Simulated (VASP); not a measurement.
Here is the system:

```yaml
crystal:
  lattice:
    - [3.77079, 0.00000, 0.00000]
    - [-1.88539, 3.26560, 0.00000]
    - [0.00000, 0.00000, 16.48821]
  atoms:
    - { symbol: Ga, position: [0.00000, 0.00000, 0.07395] }
    - { symbol: Ga, position: [0.00000, 0.00000, 0.92605] }
    - { symbol: Ga, position: [0.66667, 0.33333, 0.42605] }
    - { symbol: Ga, position: [0.66667, 0.33333, 0.57395] }
    - { symbol: Se, position: [0.66667, 0.33333, 0.85598] }
    - { symbol: Se, position: [0.66667, 0.33333, 0.14402] }
    - { symbol: Se, position: [0.33333, 0.66667, 0.64401] }
    - { symbol: Se, position: [0.33333, 0.66667, 0.35599] }
```

These are r2SCAN meta-GGA, VASP's PBE PAW potentials (set 64) (plane waves; VASP 6.6.1) values and carry that method's errors. Run with 400 eV cut-off, 8×8×2 Γ-centred mesh, tetrahedra with Blöchl corrections, potentials Ga_d Se.

The cores are frozen, which limits the accuracy of field gradients.

Give the principal components of the electric field gradient (V/Å²) and the asymmetry η at each nucleus.

```json
[
 {"atom": "Ga1", "Vxx": "39.4", "Vyy": "39.4", "Vzz": "-78.7", "η": "0.00"},
 {"atom": "Ga2", "Vxx": "39.4", "Vyy": "39.4", "Vzz": "-78.7", "η": "0.00"},
 {"atom": "Ga3", "Vxx": "39.3", "Vyy": "39.3", "Vzz": "-78.5", "η": "0.00"},
 {"atom": "Ga4", "Vxx": "39.3", "Vyy": "39.3", "Vzz": "-78.5", "η": "0.00"},
 {"atom": "Se5", "Vxx": "51.2", "Vyy": "51.2", "Vzz": "-102.3", "η": "0.00"},
 {"atom": "Se6", "Vxx": "51.2", "Vyy": "51.2", "Vzz": "-102.3", "η": "0.00"},
 {"atom": "Se7", "Vxx": "51.0", "Vyy": "51.0", "Vzz": "-102.0", "η": "0.00"},
 {"atom": "Se8", "Vxx": "51.0", "Vyy": "51.0", "Vzz": "-102.0", "η": "0.00"}
]
```

The structure comes from a computed database's GaSe entry (P-6m2); how it stands against other phases isn't given here. It was relaxed first.
